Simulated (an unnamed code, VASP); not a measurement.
# Al2Se3: VASP beside the unnamed code

One calculation is typed for both programs; each brings its own data sets. How far apart do they land? The cell is taken from a series of runs on this material, whose earlier steps may have relaxed, scaled, displaced or heated it; both programs get it as it stands.

Main program and level: unnamed code; plane waves, with VASP 6.6.1 beside it; PBE.

## 1. Set-up

The cell holds 5 atoms: 3 Se and 2 Al. Cell: a = 3.790 Å, b = 3.790 Å, c = 35.700 Å, α = 90.0°, β = 90.0°, γ = 120.0°. Vacuum lies along c.

## 2. The unnamed code: G0W0 gap, PBE

The unnamed code runs on its PAW soft_1 files.

Quasiparticle shifts depend on high empty states and on the cores, so they are the hardest test of two PAW sets.

File input.yaml:

```yaml
crystal:
  lattice:
    - [3.7897032775, 0.0, 0.0]
    - [-1.8948516388, 3.2819793111, 0.0]
    - [0.0, 0.0, 35.7]
  atoms:
    - { symbol: Se, position: [0.0, 0.0, 0.587686756] }
    - { symbol: Al, position: [0.3333333333, 0.6666666667, 0.5559933346] }
    - { symbol: Se, position: [0.3333333333, 0.6666666667, 0.490792555] }
    - { symbol: Al, position: [0.6666666667, 0.3333333333, 0.4464901811] }
    - { symbol: Se, position: [0.0, 0.0, 0.412313244] }
  periodic: [true, true, false]
kpoints:
  mp_grid: { grid: [6, 6, 1] }
hamiltonian:
  xc: pbe
  pseudopotentials: { kind: paw, paw: { folder: soft_1 } }
scf:
  occupations: { method: fixed }
gw:
  n_empty_bands: 245
  ecut_chi: 39.0
  qp_bands: [v2, c2]
  qp_kpoints: band_edges
  screening: { model: contour_deformation }
```

Run with:

```bash
$ dft run input.yaml --threads 4 --pin off --max-ram 17510MiB --backend cpu --events-out ev --progress --plain --runs-dir out
```

Numbers of over 12 decimals in the logs are rounded to 6 here.

Output:

```text
Engine: dft, aarch64-unknown-linux-gnu
Pseudopotentials: kind: paw
Pseudopotential: Se, paw, valence charge 16, recommended cutoff 420 eV (normal), soft_1/Se.paw
Pseudopotential: Al, paw, valence charge 3, recommended cutoff 420 eV (normal), soft_1/Al.paw
Functional definition: PBE
  parameter kappa = 0.804
  parameter beta = 0.066725
  exchange = pbe_x(kappa = kappa, mu = beta*pi^2/3)
  correlation = pbe_c(beta = beta)
Crystal: 5 atoms, lattice volume = 444.027 Å³
Basis set: ecut = 420 eV, 8687 PW (Γ)
Bands: 33, of which v1, the nominal top of the filled ones, is band 27 counted from 1 (26 counted from 0)
Symmetry: 6 space group operations
Space group: P3m1 (ITA 156), of the structure as read, at distance tolerance 7.6e-5 Å
k-points: 7 of 36 (time reversal used)
Non-local potential: Se, projectors of the file, l = 0: 2, l = 1: 2, l = 2: 3, l = 3: 1
Non-local potential: Al, projectors of the file, l = 0: 2, l = 1: 2, l = 2: 1
PAW form: soft (Blöchl's): semilocal exchange-correlation on the pseudo side does not see the compensation charge
PAW one-centre angular grid: Se, 590 points (default); XC on 64 Gauss nodes
PAW one-centre angular grid: Al, 110 points (default); XC on 64 Gauss nodes
Initial density: superposition of atomic densities (neutral atoms: chi_scale 0, normalization atom)
Initial wavefunctions: pseudopotential atomic-orbital guess
Functional: x = pbe(κ = 0.804, μ = 0.219515), c = pbe(β = 0.066725)
SCF iter   1: F=—  HF=-17486.974191 eV  |F-HF|=—  |Δ(HF+E_count)|=         —  Δρ=1.73e-2  dr2=2.75e0  ethr=3.10e-3  ⟨swp⟩=7.1  Hψ=964  notcnv=0  defer=26
preconditioner: auto → Resta (q_TF=auto, 1.920 Å⁻¹)  ε∞=1.7  [insulator: Δε(μ)=2.515 eV  Ē_g=10.030 eV  n_scr=26 (ndim 8)  ℏωp=8.6 eV  f_vac=0.715  ε∞_Penn≈1.7  vacuum switching on, ρ_ref=7.3e-3 e/Å³]
SCF iter   2: F=—  HF=-17486.704326 eV  |F-HF|=—  |Δ(HF+E_count)|=   2.70e-1  Δρ=9.64e-3  dr2=3.64e0  ethr=3.10e-3  ⟨swp⟩=5.0  Hψ=505  notcnv=0  defer=26
SCF iter   3: F=—  HF=-17486.572616 eV  |F-HF|=—  |Δ(HF+E_count)|=   1.32e-1  Δρ=7.29e-3  dr2=1.55e0  ethr=3.10e-3  ⟨swp⟩=4.6  Hψ=424  notcnv=0  defer=28
SCF iter   4: F=—  HF=-17486.426885 eV  |F-HF|=—  |Δ(HF+E_count)|=   1.46e-1  Δρ=4.02e-3  dr2=3.93e-1  ethr=2.86e-3  ⟨swp⟩=2.9  Hψ=340  notcnv=0  defer=28
SCF iter   5: F=—  HF=-17486.376943 eV  |F-HF|=—  |Δ(HF+E_count)|=   4.99e-2  Δρ=9.38e-4  dr2=1.06e-2  ethr=7.28e-4  ⟨swp⟩=3.6  Hψ=336  notcnv=0  defer=28
SCF iter   6: F=—  HF=-17486.375402 eV  |F-HF|=—  |Δ(HF+E_count)|=   1.54e-3  Δρ=2.29e-4  dr2=6.96e-4  ethr=1.95e-5  ⟨swp⟩=3.9  Hψ=400  notcnv=0  defer=28
SCF iter   7: F=—  HF=-17486.375390 eV  |F-HF|=—  |Δ(HF+E_count)|=   1.25e-5  Δρ=1.01e-4  dr2=3.13e-5  ethr=1.29e-6  ⟨swp⟩=3.0  Hψ=349  notcnv=0  defer=28
SCF iter   8: F=—  HF=-17486.375419 eV  |F-HF|=—  |Δ(HF+E_count)|=   2.93e-5  Δρ=3.41e-5  dr2=4.98e-6  ethr=5.80e-8  ⟨swp⟩=3.3  Hψ=366  notcnv=0  defer=28
SCF iter   9: F=—  HF=-17486.375425 eV  |F-HF|=—  |Δ(HF+E_count)|=   5.96e-6  Δρ=7.14e-6  dr2=7.71e-7  ethr=9.22e-9  ⟨swp⟩=3.0  Hψ=334  notcnv=0  defer=28
SCF iter  10: F=-17486.375425 eV  HF=-17486.375425 eV  |F-HF|=3.41e-8  |Δ(HF+E_count)|=   1.91e-7  Δρ=2.72e-6  dr2=9.09e-8  ethr=1.85e-10  ⟨swp⟩=17.7  Hψ=1479  notcnv=0
SCF 1 converged in 10 iterations: F = -17486.375425 eV  dr2 = 9.09e-8
  greatest PAW one-centre occupation: 1.000 electrons in one spin orbital (limit 2), on the Se atom at site 2 (counted from 0), in its partial waves of l = 2
NSCF: frozen V_eff on 7 k-points
G₀W₀ screening: q 1/7
[... further progress lines ...]
SCF converged after 10 iterations
Free energy (F): -17486.375425 eV
Harris-Foulkes:  -17486.375425 eV  (|F-HF|=3.41e-8)
Internal energy: -17486.375425 eV  (E = F + TS)
E sigma→0 (E₀):  -17486.375425 eV
Fermi energy:    -5.627485 eV
--- Per-component energies (eV) ---
  E_band       = -1836.322857
  E_kinetic    = 378.812542
  E_local      = -135910.963463  (includes V_loc(G=0)·N_el)
  E_nonlocal   = -1044.907258
  E_hartree    = 67820.948493
  E_xc         = -331.379864
  E_vxc        = -330.389811  (∫ρ·V_xc dr)
  E_paw        = -7328.414951  (= ΣΔE_a)
  E_vpaw       = -570.781631  (= ΣTr[D̂ρ^β])
  E_aug_tail   = -0.001101  (compensation charges beyond the density's cutoff)
  E_ewald      = 58929.530177
  E_smearing   = -0.000000  (= −TS)
  E_closure    = 0.000000  (closes the sum)
  Σ components = -17486.375425   (vs F -17486.375425, Δ=0.00e0)
--- Band table (eV; the first three rows and the last of 7) ---
  k-point 0: bands = [... 23 lower, -6.0447, -6.0447, -5.6886, -5.6886, -3.8822, -2.5870 (-2.5870°), -1.6453 (-1.6454°), -1.2839, ... 2 higher]
  k-point 1: bands = [... 23 lower, -6.7947, -6.6181, -6.3265, -5.6275, -2.9628, -2.1681 (-2.1680°), -1.6863 (-1.6863°), -0.8589 (-0.8635°), ... 2 higher]
  k-point 2: bands = [... 23 lower, -7.6649, -7.2766, -6.3983, -5.8707, -3.5986, -2.9512, -2.2712, -0.8838 (-0.8838°), ... 2 higher]
  k-point 6: bands = [... 23 lower, -8.2790, -8.1306, -7.5077, -5.9436, -3.3622, -2.3642, -0.8649, -0.7359, ... 2 higher]
  ° read free of the cell's end (the report's vacuum.weakly_bound_levels)
--- G₀W₀: contour deformation, 6 samples at zero and on the imaginary axis and 2 off it, 36 q-points, 245 empty bands' worth ---
  eigenvalues of the whole cell's RPA ε∞ on this k-mesh (on a slab, of 1 + 4πα/V) = 1.2172, 2.6486, 2.6486; static W/v taken at q = 0 is 0.544683
  bands read: the sum over 272 bands ends inside a degenerate multiplet in 1 slot, whose members it reads at an even weight; the widest, k=0: bands 272 to 273 (counted from 1) at 1/2 each
  gw.qp_kpoints: band_edges: 6 of 7 stored k-points solved, in 1 pass; an edge of the gap read off the rows below is read off those points alone
    valence top: of the k-points left out ik 4 came nearest to being solved in a further pass, in band 27 (counted from 1, as in the quasiparticle table): it holds the edge there only if its correction is more favourable than any solved in that band by at least 0.532 eV; those differ by 0.115 eV
    conduction bottom: of the k-points left out ik 4 came nearest to being solved in a further pass, in band 28 (counted from 1, as in the quasiparticle table): it holds the edge there only if its correction is more favourable than any solved in that band by at least 1.389 eV; those differ by 0.259 eV
    ik  band        ε_KS         Σx   Σc(E_QP)       V_xc       Z   E_QP_lin       E_QP  E_QP is
     0    26     -5.6886   -17.4366     2.0330   -15.0040  0.7629    -6.0913    -6.0882  root
     0    27     -5.6886   -17.4366     2.0330   -15.0040  0.7629    -6.0913    -6.0882  root
     0    28     -3.8822    -8.7410    -3.0878   -12.7205  0.7904    -2.9763    -2.9906  root
     0    29     -2.5870    -8.3026    -3.2791   -12.4465  0.7874    -1.7077    -1.7222  root
     1    26     -6.3265   -16.5831     2.2037   -13.8571  0.7511    -6.8557    -6.8488  root
     1    27     -5.6275   -17.4410     2.0029   -15.0487  0.7654    -6.0197    -6.0169  root
     1    28     -2.9628    -8.2864    -3.3093   -12.5141  0.7820    -2.0261    -2.0443  root
     1    29     -2.1681    -7.7002    -3.4212   -11.9719  0.7758    -1.3006    -1.3175  root
     2    26     -6.3983   -16.5235     2.2308   -13.7695  0.7440    -6.9291    -6.9214  root
     2    27     -5.8707   -17.2421     2.0585   -14.7575  0.7628    -6.3004    -6.2967  root
     2    28     -3.5986    -6.9240    -3.2736   -10.9435  0.7847    -2.8424    -2.8527  root
     2    29     -2.9512    -7.5743    -3.2819   -11.6680  0.7820    -2.1265    -2.1394  root
     3    26     -6.3915   -16.4168     2.2242   -13.6648  0.7421    -6.9273    -6.9192  root
     3    27     -6.0165   -17.1571     2.0983   -14.6132  0.7610    -6.4663    -6.4622  root
     3    28     -3.9251    -7.0072    -3.1590   -10.8747  0.7861    -3.2079    -3.2167  root
     3    29     -3.4346    -7.5812    -3.1497   -11.5281  0.7856    -2.6260    -2.6374  root
     5    26     -6.8941   -16.6538     2.2257   -13.9186  0.7463    -7.4111    -7.4035  root
     5    27     -6.0725   -16.6389     2.1576   -13.9767  0.7516    -6.5834    -6.5772  root
     5    28     -3.1726    -7.2309    -3.1812   -11.1222  0.7798    -2.4530    -2.4626  root
     5    29     -2.5662    -8.5094    -3.3012   -12.7614  0.7764    -1.5947    -1.6153  root
     6    26     -7.5077   -16.7192     2.3507   -13.8469  0.7371    -8.0376    -8.0292  root
     6    27     -5.9436   -16.8305     2.1800   -14.1532  0.7517    -6.4469    -6.4409  root
     6    28     -3.3622    -6.5218    -3.2364   -10.4176  0.7820    -2.6949    -2.7029  root
     6    29     -2.3642    -8.1669    -3.4123   -12.5262  0.7749    -1.3958    -1.4172  root
```

Wall time 2 min (4 threads of Arm Neoverse V1, shared host); peak memory 2.7 GiB.

The column dr2 measures how far the density is from self-consistency, as an energy; F and HF (Harris–Foulkes) agree once it is small.

(Continued in part 2 of 2.)

[Lines on the potential files, build, host, timing and source positions are cut from VASP's logs without a mark.]

[Logs are printed without paths, hosts, clocks, repeated set-up lines and the standing remarks that a program may print on its own settings, such as how far it seeks lower states.]

[Hosts, paths, dates, database ids (printed as entryN), source tags and the programs' standing remarks are cut or masked in the printed files.]

[VASP runs that did not converge can be left out without a line of their own.]
